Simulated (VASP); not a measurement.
Computed with AM05 GGA, VASP's PBE PAW potentials (set 64) (plane waves; VASP).

The input files of a VASP run:

### INCAR
```
# general
SYSTEM  = PtSe2
PREC    = Accurate
ENCUT   = 520   # plane-wave cut-off (eV)
LREAL   = .FALSE.
LASPH   = .TRUE.   # aspherical one-centre terms
ICHARG  = 11   # fixed density

# electronic loop
EDIFF   = 1E-7   # SCF stop (eV)
NELM    = 100   # most electronic steps
ALGO    = Normal
LMAXMIX = 6   # l cut-off of mixed one-centre charges

# smearing
ISMEAR  = 0   # Gaussian
SIGMA   = 0.05

# functional
GGA     = AM   # AM05

# output
LWAVE   = .FALSE.
LCHARG  = .FALSE.
LORBIT  = 11   # lm-projected
```

**POSCAR**
```
PtSe2
1
    1.8745804355    -3.2468688047    -0.0000000000
    1.8745804355     3.2468688047     0.0000000000
    0.0000000000     0.0000000000     5.0235720121
Pt Se
1 2
Direct
  0.0000000000   0.0000000000   0.0000000000
  0.3333330000   0.6666670000   0.2523902403
  0.6666670000   0.3333330000   0.7476097597
```

**KPOINTS**
```
k-points along high-symmetry lines
10
Line-mode
Reciprocal
  0.000000   0.000000   0.000000 ! GAMMA
  0.500000  -0.000000   0.000000 ! M

  0.500000  -0.000000   0.000000 ! M
  0.333333   0.333333   0.000000 ! K

  0.333333   0.333333   0.000000 ! K
  0.000000   0.000000   0.000000 ! GAMMA

  0.000000   0.000000   0.000000 ! GAMMA
  0.000000   0.000000   0.500000 ! A

  0.000000   0.000000   0.500000 ! A
  0.500000  -0.000000   0.500000 ! L

  0.500000  -0.000000   0.500000 ! L
  0.333333   0.333333   0.500000 ! H

  0.333333   0.333333   0.500000 ! H
  0.000000   0.000000   0.500000 ! A

  0.500000  -0.000000   0.500000 ! L
  0.500000  -0.000000   0.000000 ! M

  0.333333   0.333333   0.500000 ! H
  0.333333   0.333333   0.000000 ! K
```

POTCAR, in this order: Pt Se (PBE.64 set). Program: vasp_std. Read from the step before: CHGCAR.

Output of the run:

### OSZICAR
```
       N       E                     dE             d eps       ncg     rms          rms(c)
DAV:   1     0.116282422505E+03    0.11628E+03   -0.10220E+04  2732   0.128E+03
DAV:   2    -0.995496835868E+01   -0.12624E+03   -0.12357E+03  3442   0.240E+02
DAV:   3    -0.147938122225E+02   -0.48388E+01   -0.47952E+01  3295   0.486E+01
DAV:   4    -0.148332756707E+02   -0.39463E-01   -0.39277E-01  3393   0.476E+00
DAV:   5    -0.148337867507E+02   -0.51108E-03   -0.51107E-03  3374   0.516E-01
DAV:   6    -0.148337997626E+02   -0.13012E-04   -0.13012E-04  3463   0.806E-02
DAV:   7    -0.148338001624E+02   -0.39982E-06   -0.39998E-06  3408   0.134E-02
DAV:   8    -0.148338001752E+02   -0.12737E-07   -0.12173E-07  3134   0.241E-03
   1 F= -.14833800E+02 E0= -.14832139E+02  d E =-.332243E-02
```

OUTCAR:
```
 val. band max:        6.3450291428   @ k =   0.1111   0.0000   0.0000

 cond. band min:       6.3621471483   @ k =   0.2963   0.2963   0.0000



 k-point     1 :       0.0000    0.0000    0.0000
  band No.  band energies     occupation
      1      -9.2872      2.00000
      2      -6.4495      2.00000
      3      -0.7798      2.00000
      4      -0.0703      2.00000
      5      -0.0703      2.00000
      6       2.3859      2.00000
      7       2.3859      2.00000
      8       3.7962      2.00000
      9       5.2750      2.00000
     10       5.2750      2.00000
     11       6.8261      0.00000
     12       7.7027      0.00000
     13       7.7027      0.00000
     14       9.8395      0.00000
     15      10.4002      0.00000

 k-point     2 :       0.0556    0.0000    0.0000
  band No.  band energies     occupation
      1      -9.2530      2.00000
      2      -6.4659      2.00000
      3      -0.7387      2.00000
      4      -0.0479      2.00000
      5      -0.0436      2.00000
      6       2.3419      2.00000
      7       2.3605      2.00000
      8       3.7264      2.00000
      9       5.1310      2.00000
     10       5.2414      2.00000
     11       6.7041      0.00000
     12       7.6496      0.00000
     13       7.7139      0.00000
     14      10.1163      0.00000
     15      10.6125      0.00000

 k-point     3 :       0.1111    0.0000    0.0000
  band No.  band energies     occupation
      1      -9.1518      2.00000
      2      -6.5136      2.00000
      3      -0.6177      2.00000
      4       0.0172      2.00000
      5       0.0359      2.00000
      6       2.1934      2.00000
      7       2.2932      2.00000
      8       3.5131      2.00000
      9       4.8307      2.00000
     10       5.1321      2.00000
     11       6.3450      1.10203
     12       7.6291      0.00000
     13       7.7602      0.00000
     14      10.6948      0.00000
     15      11.1600      0.00000

...
```

The density is held fixed in this step, so its total energy and stress have no physical meaning. Without a dispersion term in the relaxation, distances and binding between the weakly bound layers, chains or molecules are unreliable, and so is what depends on them. Unless said otherwise, spin-orbit coupling is left out, though it shifts the bands of the heavy elements here.

The compound is PtSe2 in the 1T layered structure. It was relaxed first. It comes out as a metal here: band 11 is empty at Γ and partly filled at the third k-point, so it crosses the Fermi level. The printed "val. band max" and "cond. band min" are only the states next to that level, and their difference is no band gap.
